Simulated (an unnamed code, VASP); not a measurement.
# Cross-check of SnSeS between VASP and the unnamed code

Wanted: the spread between two codes on one cell, functional and k mesh. The cell is taken from a series of runs on this material, whose earlier steps may have relaxed, scaled, displaced or heated it; both programs get it as it stands.

Calculated with the unnamed code; plane waves, with VASP 6.6.1 beside it; PBEsol.

## Step 1: Starting point

The cell holds 3 atoms: 1 Sn, 1 S and 1 Se. Cell: a = 3.762 Å, b = 3.762 Å, c = 30.000 Å, α = 90.0°, β = 90.0°, γ = 120.0°. Vacuum lies along c.

As a file:

```xyz
3
Lattice="3.7618 0.0000 0.0000 -1.8809 3.2578 0.0000 0.0000 0.0000 30.0000" Properties=species:S:1:pos:R:3
Sn    0.0000    0.0000   10.0177
S     0.0000    2.1719   11.4582
Se    1.8809    1.0859    8.4241
```

## Step 2: VASP: zone-centre phonons, PBEsol, pair 1

Second derivatives magnify differences that forces hide, and they need a tight electronic threshold.

Lines of VASP's logs that name or quote its potential files are left out.

The input, INCAR:

```
SYSTEM = SnSeS
PREC = Accurate
ENCUT = 500
EDIFF = 1E-08
NELM = 120
ISMEAR = 0
SIGMA = 0.01
LREAL = .FALSE.
ALGO = Normal
GGA = PS
NBANDS = 19
LORBIT = 11
LWAVE = .FALSE.
LCHARG = .FALSE.
ISIF = 2
IBRION = 8
LASPH = .TRUE.
GGA_COMPAT = .FALSE.
EFERMI = MIDGAP
NELMDL = -8
KPAR = 2
```

The input, POSCAR:

```
SnSeS
1.0
    3.7617775390      0.0000000000      0.0000000000
   -1.8808887695      3.2577949121      0.0000000000
    0.0000000000      0.0000000000     30.0000000000
Sn S Se
1 1 1
Direct
    0.0000000000      0.0000000000      0.3339230090
    0.3333333333      0.6666666667      0.3819394936
    0.6666666667      0.3333333333      0.2808041643
```

The input, KPOINTS:

```
Automatic mesh
0
Gamma
9 9 1
0 0 0
```

PAW data sets: Sn_d, S and Se (PBE family, release 64).

The run is started by

```
$ mpirun -np 2 vasp_std
```

Numbers of over 12 decimals in the logs are rounded to 6 here.

Output:

```text
[banner, memory and clock lines left out]
running    2 mpi-ranks, on    1 nodes
 distrk:  each k-point on    1 cores,    2 groups
 distr:  one band on    1 cores,    1 groups

 POSCAR found type information on POSCAR SnS Se
 POSCAR found :  3 types and       3 ions
|                                                                             |
|               ----> ADVICE to this user running VASP <----                  |
|                                                                             |
|     You enforced a specific xc type in the INCAR file but a different       |
|     [... a line on the potential file left out ...]
|     I HOPE YOU KNOW WHAT YOU ARE DOING!                                     |
|                                                                             |

 LDA part: xc-table for (Slater+PW92), standard interpolation
 POSCAR, INCAR and KPOINTS ok, starting setup
 FFT: planning ... GRIDC
 FFT: planning ... GRID_SOFT
 FFT: planning ... GRID
 WAVECAR not read
 entering main loop
       N       E                     dE             d eps       ncg     rms          rms(c)
DAV:   1     0.177824430990E+03    0.17782E+03   -0.10524E+04   552   0.101E+03
DAV:   2     0.832897882932E+01   -0.16950E+03   -0.16585E+03   615   0.218E+02
DAV:   3    -0.132965192785E+02   -0.21625E+02   -0.21565E+02   572   0.901E+01
DAV:   4    -0.139182891094E+02   -0.62177E+00   -0.62088E+00   645   0.185E+01
DAV:   5    -0.139295124458E+02   -0.11223E-01   -0.11222E-01   683   0.247E+00
DAV:   6    -0.139299681414E+02   -0.45570E-03   -0.45569E-03   658   0.385E-01
DAV:   7    -0.139299727646E+02   -0.46231E-05   -0.46231E-05   691   0.404E-02
DAV:   8    -0.139299729254E+02   -0.16080E-06   -0.16074E-06   677   0.677E-03    0.654E+00
DAV:   9    -0.135727189171E+02    0.35725E+00   -0.78788E-01   705   0.965E+00    0.450E+00
DAV:  10    -0.135448458167E+02    0.27873E-01   -0.33146E-01   572   0.421E+00    0.678E-01
DAV:  11    -0.135369078034E+02    0.79380E-02   -0.47645E-02   572   0.223E+00    0.379E-01
DAV:  12    -0.135370158330E+02   -0.10803E-03   -0.49089E-03   570   0.422E-01    0.123E-01
DAV:  13    -0.135369914942E+02    0.24339E-04   -0.53216E-04   647   0.223E-01    0.536E-02
DAV:  14    -0.135369835031E+02    0.79911E-05   -0.11125E-04   607   0.790E-02    0.208E-02
[...]
DAV:  23    -0.135371422727E+02   -0.19990E-05   -0.35489E-08   513   0.879E-04    0.299E-04
DAV:  24    -0.135371432834E+02   -0.10107E-05   -0.10914E-08   492   0.478E-04    0.855E-05
DAV:  25    -0.135371439488E+02   -0.66539E-06   -0.67679E-09   461   0.243E-04    0.777E-05
DAV:  26    -0.135371442226E+02   -0.27375E-06   -0.11818E-09   522   0.132E-04    0.499E-05
DAV:  27    -0.135371444070E+02   -0.18442E-06   -0.10001E-09   463   0.102E-04    0.225E-05
DAV:  28    -0.135371444784E+02   -0.71378E-07    0.14927E-10   510   0.603E-05    0.247E-05
DAV:  29    -0.135371444894E+02   -0.11091E-07    0.49691E-10   466   0.344E-05    0.462E-06
DAV:  30    -0.135371444940E+02   -0.45193E-08    0.52822E-10   430   0.194E-05
   1 F= -.13537144E+02 E0= -.13537144E+02  d E =0.000000E+00
 Linear response reoptimize wavefunctions to high precision
DAV:   1    -0.135371444958E+02   -0.18258E-08    0.54498E-10   459   0.103E-05
DAV:   2    -0.135371444959E+02   -0.61846E-10    0.54616E-10   354   0.444E-06
 Linear response DOF=           6
 Linear response progress:
  Degree of freedom:   1/  6
       N       E                     dE             d eps       ncg     rms          rms(c)
RMM:   1    -0.208133216851E+00   -0.20813E+00    0.86493E-01  1848   0.137E+01
RMM:   2    -0.213499207600E+00   -0.53660E-02   -0.14608E-02  2818   0.933E-01    0.853E-02
RMM:   3    -0.213425074466E+00    0.74133E-04   -0.13289E-03  3057   0.247E-01    0.473E-02
RMM:   4    -0.213173572485E+00    0.25150E-03   -0.13322E-04  3121   0.827E-02    0.197E-02
RMM:   5    -0.213085321901E+00    0.88251E-04   -0.23321E-05  3139   0.323E-02    0.561E-03
RMM:   6    -0.213090771976E+00   -0.54501E-05   -0.30987E-06  3398   0.122E-02    0.226E-03
RMM:   7    -0.213098770877E+00   -0.79989E-05    0.34036E-07  3391   0.486E-03    0.388E-04
RMM:   8    -0.213099773053E+00   -0.10022E-05    0.79303E-07  3475   0.201E-03    0.135E-04
RMM:   9    -0.213100646092E+00   -0.87304E-06    0.62529E-07  3372   0.898E-04    0.797E-05
RMM:  10    -0.213100349092E+00    0.29700E-06    0.68083E-07  3558   0.400E-04    0.204E-05
RMM:  11    -0.213100475645E+00   -0.12655E-06    0.58759E-08  3442   0.188E-04    0.103E-05
RMM:  12    -0.213100392304E+00    0.83341E-07    0.49856E-08  3402   0.980E-05    0.531E-06
RMM:  13    -0.213100361748E+00    0.30555E-07    0.17325E-08  3457   0.528E-05    0.410E-06
RMM:  14    -0.213100353387E+00    0.83614E-08    0.13337E-08  3451   0.294E-05    0.381E-06
 first order change of Fermi-energy   0.60027E+00
 force on displaced ion       1 direction 1 :  -5.464  -0.000   0.000
 Linear response progress:
  Degree of freedom:   2/  6
       N       E                     dE             d eps       ncg     rms          rms(c)
RMM:   1    -0.237786672012E+00   -0.23779E+00    0.93675E-01   547   0.143E+01
RMM:   2    -0.241867864960E+00   -0.40812E-02   -0.17176E-02   837   0.937E-01    0.151E-01
RMM:   3    -0.240753803330E+00    0.11141E-02   -0.16006E-03   902   0.291E-01    0.870E-02
[...]
Linear response progress:
  Degree of freedom:   3/  6
       N       E                     dE             d eps       ncg     rms          rms(c)
RMM:   1    -0.102210963242E+00   -0.10221E+00    0.21520E-02  3619   0.186E+00
RMM:   2    -0.101043683948E+00    0.11673E-02   -0.33909E-03  2818   0.368E-01    0.123E-01
RMM:   3    -0.101329765469E+00   -0.28608E-03   -0.30978E-04  2947   0.115E-01    0.564E-02
RMM:   4    -0.101621475799E+00   -0.29171E-03   -0.76678E-05  3087   0.554E-02    0.132E-02
RMM:   5    -0.101660854535E+00   -0.39379E-04   -0.57686E-06  3215   0.171E-02    0.627E-03
RMM:   6    -0.101645332802E+00    0.15522E-04   -0.10958E-06  3172   0.580E-03    0.271E-03
RMM:   7    -0.101657951197E+00   -0.12618E-04   -0.44521E-07  3175   0.239E-03    0.355E-04
RMM:   8    -0.101656229298E+00    0.17219E-05    0.41475E-07  3388   0.721E-04    0.127E-04
RMM:   9    -0.101655738289E+00    0.49101E-06   -0.35924E-07  3230   0.269E-04    0.333E-05
RMM:  10    -0.101656187443E+00   -0.44915E-06   -0.34332E-07  3454   0.957E-05    0.280E-05
RMM:  11    -0.101656246728E+00   -0.59285E-07    0.55900E-07  3415   0.362E-05    0.103E-05
RMM:  12    -0.101656226347E+00    0.20382E-07    0.33969E-08  3500   0.137E-05    0.118E-06
RMM:  13    -0.101656229605E+00   -0.32585E-08   -0.51390E-08  3004   0.633E-06    0.513E-07
 first order change of Fermi-energy  -0.11863E+00
 force on displaced ion       2 direction 1 :  -3.141  -0.001   0.000
 Linear response progress:
  Degree of freedom:   4/  6
       N       E                     dE             d eps       ncg     rms          rms(c)
RMM:   1    -0.140992086296E+00   -0.14099E+00    0.12084E-02  1049   0.194E+00
RMM:   2    -0.138108469010E+00    0.28836E-02   -0.33567E-03   862   0.336E-01    0.166E-01
RMM:   3    -0.137871731781E+00    0.23674E-03   -0.35812E-04   885   0.114E-01    0.682E-02
RMM:   4    -0.137829999901E+00    0.41732E-04   -0.97710E-05   926   0.572E-02    0.307E-02
RMM:   5    -0.137827002118E+00    0.29978E-05   -0.18079E-05   898   0.244E-02    0.117E-02
RMM:   6    -0.137811165875E+00    0.15836E-04   -0.24517E-06   940   0.964E-03    0.358E-03
RMM:   7    -0.137808843659E+00    0.23222E-05   -0.62628E-07   847   0.424E-03    0.788E-04
RMM:   8    -0.137811503130E+00   -0.26595E-05   -0.98334E-08   924   0.199E-03    0.392E-04
RMM:   9    -0.137812086959E+00   -0.58383E-06   -0.51793E-08   914   0.625E-04    0.173E-04
RMM:  10    -0.137811984956E+00    0.10200E-06   -0.13860E-07   858   0.602E-04    0.102E-04
RMM:  11    -0.137812227963E+00   -0.24301E-06   -0.17836E-07   945   0.224E-04    0.748E-05
RMM:  12    -0.137813235424E+00   -0.10075E-05    0.24660E-07   909   0.318E-04    0.337E-05
RMM:  13    -0.137813423040E+00   -0.18762E-06    0.41004E-07   935   0.146E-04    0.187E-05
RMM:  14    -0.137813609562E+00   -0.18652E-06   -0.15065E-07   935   0.106E-04    0.110E-05
RMM:  15    -0.137813760298E+00   -0.15074E-06    0.22859E-09   960   0.588E-05    0.726E-06
RMM:  16    -0.137813739265E+00    0.21033E-07    0.12875E-07   948   0.359E-05    0.375E-06
RMM:  17    -0.137813762297E+00   -0.23032E-07   -0.44889E-08   964   0.190E-05    0.219E-06
RMM:  18    -0.137813777016E+00   -0.14719E-07    0.81888E-09   923   0.156E-05    0.160E-06
RMM:  19    -0.137813770400E+00    0.66162E-08   -0.18960E-08   939   0.787E-06    0.579E-07
 first order change of Fermi-energy  -0.62786E+00
 force on displaced ion       2 direction 3 :   0.000   0.000  -9.140
 Linear response progress:
  Degree of freedom:   5/  6
       N       E                     dE             d eps       ncg     rms          rms(c)
RMM:   1    -0.780754580311E-01   -0.78075E-01    0.56574E-02  3601   0.141E+00
RMM:   2    -0.781172914488E-01   -0.41833E-04   -0.21649E-03  2664   0.275E-01    0.879E-02
RMM:   3    -0.783352957465E-01   -0.21800E-03   -0.28070E-04  2968   0.870E-02    0.455E-02
RMM:   4    -0.786020227997E-01   -0.26673E-03   -0.73954E-05  3075   0.488E-02    0.761E-03
RMM:   5    -0.786212473180E-01   -0.19225E-04   -0.55207E-06  3256   0.131E-02    0.359E-03
RMM:   6    -0.786117374725E-01    0.95098E-05    0.14936E-07  3192   0.396E-03    0.101E-03
RMM:   7    -0.786160728275E-01   -0.43354E-05    0.13008E-07  3186   0.138E-03    0.348E-04
RMM:   8    -0.786167219791E-01   -0.64915E-06   -0.71581E-08  3330   0.485E-04    0.627E-05
RMM:   9    -0.786167247058E-01   -0.27267E-08    0.13171E-07  3332   0.185E-04    0.134E-05
RMM:  10    -0.786166599510E-01    0.64755E-07    0.81951E-08  3464   0.557E-05    0.659E-06
RMM:  11    -0.786166895878E-01   -0.29637E-07   -0.11193E-08  3281   0.232E-05    0.324E-06
RMM:  12    -0.786166944389E-01   -0.48510E-08   -0.20231E-08  3469   0.930E-06    0.132E-06
 first order change of Fermi-energy  -0.48178E+00
 force on displaced ion       3 direction 1 :  -3.394  -0.000   0.000
 Linear response progress:
  Degree of freedom:   6/  6
       N       E                     dE             d eps       ncg     rms          rms(c)
RMM:   1    -0.117412087695E+00   -0.11741E+00    0.55438E-02  1023   0.152E+00
RMM:   2    -0.115750704968E+00    0.16614E-02   -0.23856E-03   825   0.255E-01    0.104E-01
RMM:   3    -0.115496211482E+00    0.25449E-03   -0.32080E-04   890   0.980E-02    0.470E-02
RMM:   4    -0.115439210721E+00    0.57001E-04   -0.58328E-05   916   0.434E-02    0.270E-02
RMM:   5    -0.115420388876E+00    0.18822E-04   -0.25524E-05   893   0.272E-02    0.914E-03
RMM:   6    -0.115412802239E+00    0.75866E-05   -0.29803E-06   962   0.971E-03    0.400E-03
RMM:   7    -0.115410807533E+00    0.19947E-05   -0.51488E-07   921   0.400E-03    0.782E-04
RMM:   8    -0.115413552379E+00   -0.27448E-05   -0.80282E-08   875   0.128E-03    0.608E-04
RMM:   9    -0.115417147404E+00   -0.35950E-05   -0.15761E-07   862   0.114E-03    0.323E-04
RMM:  10    -0.115417543751E+00   -0.39635E-06   -0.25462E-07   966   0.386E-04    0.208E-04
RMM:  11    -0.115419633291E+00   -0.20895E-05    0.16639E-08   904   0.570E-04    0.164E-04
RMM:  12    -0.115420111478E+00   -0.47819E-06   -0.34527E-07   904   0.286E-04    0.591E-05
RMM:  13    -0.115420496279E+00   -0.38480E-06   -0.29923E-07   955   0.255E-04    0.357E-05
RMM:  14    -0.115420489683E+00    0.65962E-08   -0.22190E-07   966   0.746E-05    0.334E-05
RMM:  15    -0.115420485380E+00    0.43027E-08   -0.84473E-08   914   0.956E-05    0.649E-06
 first order change of Fermi-energy  -0.14579E+01
 force on displaced ion       3 direction 3 :   0.000  -0.000  -9.423
 Linear response finished
```

OUTCAR, selected parts (step 2):

```text
ion  position               nearest neighbor table
   1  0.000  0.000  0.334-   2 2.61   2 2.61   2 2.61   3 2.69   3 2.69   3 2.69
   2  0.333  0.667  0.382-   1 2.61   1 2.61   1 2.61
   3  0.667  0.333  0.281-   1 2.69   1 2.69   1 2.69

  LATTYP: Found a hexagonal cell.
 ALAT       =     3.7617775390
 C/A-ratio  =     7.9749532472

 Subroutine GETGRP returns: Found  6 space group operations
 (whereof  6 operations were pure point group operations)

The static configuration has the point symmetry C_3v.

 Found     12 irreducible k-points:

   k-points           NKPTS =     12   k-points in BZ     NKDIM =     12   number of bands    NBANDS=     19

   dimension x,y,z NGX =    28 NGY =   28 NGZ =  224
   dimension x,y,z NGXF=    56 NGYF=   56 NGZF=  448

   ENCUT  =  500.0 eV  36.75 Ry    6.06 a.u.   6.86  6.86 54.70*2*pi/ulx,y,z

   NELECT =      26.0000    total number of electrons

 k-points in reciprocal lattice and weights: Automatic mesh
   0.00000000  0.00000000  0.00000000       0.012
   0.11111111 -0.00000000  0.00000000       0.074
   0.22222222 -0.00000000  0.00000000       0.074
   0.33333333 -0.00000000  0.00000000       0.074
   0.44444444 -0.00000000  0.00000000       0.074
   0.11111111  0.11111111  0.00000000       0.074
   0.22222222  0.11111111  0.00000000       0.148
   0.33333333  0.11111111  0.00000000       0.148
   0.44444444  0.11111111  0.00000000       0.074
   0.22222222  0.22222222  0.00000000       0.074
   0.33333333  0.22222222  0.00000000       0.148
   0.33333333  0.33333333  0.00000000       0.025

 average (electrostatic) potential at core
       1-110.5659       2 -94.8594       3 -61.2517

  Total       -0.6120327     -0.6120327      0.0208514     -0.0000000      0.0000000      0.0000000
  in kB       -2.6671480     -2.6671480      0.0908673     -0.0000000      0.0000000      0.0000000
  external PRESSURE =      -1.7478095 kB  Pullay stress =       0.0000000 kB

  energy-cutoff  :      500.00
  volume of cell :      367.65
      direct lattice vectors                 reciprocal lattice vectors
     3.761777539  0.000000000  0.000000000     0.265831775  0.153478047  0.000000000
    -1.880888770  3.257794912  0.000000000     0.000000000  0.306956094  0.000000000
     0.000000000  0.000000000 30.000000000     0.000000000  0.000000000  0.033333333

 POSITION                                       TOTAL-FORCE (eV/Angst)
 -----------------------------------------------------------------------------------
      0.00000      0.00000     10.01769         0.000000     -0.000000      0.008713
     -0.00000      2.17186     11.45818        -0.000000     -0.000000      0.008914
      1.88089      1.08593      8.42412         0.000000      0.000000     -0.017627
 -----------------------------------------------------------------------------------
    total drift:                               -0.000000     -0.000000      0.000215

 Eigenvectors and eigenvalues of the dynamical matrix
 ----------------------------------------------------

   1 f  =    9.562210 THz    60.081138 2PiTHz  318.960997 cm-1    39.546106 meV
             X         Y         Z           dx          dy          dz
      0.000000  0.000000 10.017690    -0.000000    0.000000   -0.549766
     -0.000000  2.171863 11.458185    -0.000000   -0.000000    0.821717
      1.880889  1.085932  8.424125     0.000000   -0.000000    0.150126

   2 f  =    6.541387 THz    41.100746 2PiTHz  218.197180 cm-1    27.052990 meV
             X         Y         Z           dx          dy          dz
      0.000000  0.000000 10.017690    -0.000000    0.000000    0.425853
     -0.000000  2.171863 11.458185    -0.000000   -0.000000    0.430326
      1.880889  1.085932  8.424125     0.000000   -0.000000   -0.795908

   3 f  =    5.464719 THz    34.335839 2PiTHz  182.283390 cm-1    22.600250 meV
             X         Y         Z           dx          dy          dz
      0.000000  0.000000 10.017690     0.508899    0.000000   -0.000000
     -0.000000  2.171863 11.458185    -0.857001   -0.000000    0.000000
      1.880889  1.085932  8.424125    -0.081063   -0.000000   -0.000000

   4 f  =    5.464719 THz    34.335839 2PiTHz  182.283390 cm-1    22.600250 meV
             X         Y         Z           dx          dy          dz
      0.000000  0.000000 10.017690     0.000000   -0.508899    0.000000
     -0.000000  2.171863 11.458185    -0.000000    0.857001    0.000000
      1.880889  1.085932  8.424125    -0.000000    0.081063   -0.000000

   5 f  =    3.979009 THz    25.000850 2PiTHz  132.725449 cm-1    16.455851 meV
             X         Y         Z           dx          dy          dz
      0.000000  0.000000 10.017690     0.471178    0.000001   -0.000000
     -0.000000  2.171863 11.458185     0.356121    0.000001    0.000000
      1.880889  1.085932  8.424125    -0.806951   -0.000003   -0.000000

   6 f  =    3.979009 THz    25.000850 2PiTHz  132.725449 cm-1    16.455851 meV
             X         Y         Z           dx          dy          dz
      0.000000  0.000000 10.017690    -0.000001    0.471178   -0.000000
     -0.000000  2.171863 11.458185    -0.000001    0.356121   -0.000000
      1.880889  1.085932  8.424125     0.000003   -0.806951   -0.000000

   7 f/i=    0.002543 THz     0.015978 2PiTHz    0.084823 cm-1     0.010517 meV
             X         Y         Z           dx          dy          dz
      0.000000  0.000000 10.017690    -0.000000   -0.000000   -0.718614
     -0.000000  2.171863 11.458185    -0.000000   -0.000000   -0.373631
      1.880889  1.085932  8.424125    -0.000000   -0.000000   -0.586509

   8 f/i=    0.011597 THz     0.072865 2PiTHz    0.386828 cm-1     0.047961 meV
             X         Y         Z           dx          dy          dz
      0.000000  0.000000 10.017690    -0.068332   -0.717178    0.000000
     -0.000000  2.171863 11.458185    -0.035327   -0.370782    0.000000
      1.880889  1.085932  8.424125    -0.055489   -0.582392    0.000000

   9 f/i=    0.011597 THz     0.072865 2PiTHz    0.386828 cm-1     0.047961 meV
             X         Y         Z           dx          dy          dz
      0.000000  0.000000 10.017690    -0.717178    0.068332    0.000000
     -0.000000  2.171863 11.458185    -0.370782    0.035327    0.000000
      1.880889  1.085932  8.424125    -0.582392    0.055489    0.000000

 ELASTIC MODULI CONTR FROM IONIC RELAXATION (kBar)
 Direction    XX          YY          ZZ          XY          YZ          ZX
 --------------------------------------------------------------------------------
 XX         -39.4046    -37.4715    -87.3900     -0.0000      4.1449      0.0000
 YY         -37.4715    -39.4046    -87.3900     -0.0000     -4.1449      0.0000
 ZZ         -87.3900    -87.3900   -198.9098     -0.0000     -0.0000      0.0000
 XY          -0.0000     -0.0000     -0.0000     -0.9665     -0.0000      5.0193
 YZ           4.1449     -4.1449     -0.0000     -0.0000    -57.0495      0.0000
 ZX           0.0000      0.0000      0.0000      5.0193      0.0000    -87.8494
 --------------------------------------------------------------------------------
```

The gap is read on the k-mesh alone, so it is an upper bound where the band edges lie off the mesh. Energies printed during the response cycles are not total energies of the cell.

(Part 1 of 3 ends here.)

[Lines on the potential files, build, host, timing and source positions are cut from VASP's logs without a mark.]

[Logs are printed without paths, hosts, clocks, repeated set-up lines and the standing remarks that a program may print on its own settings, such as how far it seeks lower states.]

[Hosts, paths, dates, database ids (printed as entryN), source tags and the programs' standing remarks are cut or masked in the printed files.]

[VASP runs that did not converge can be left out without a line of their own.]
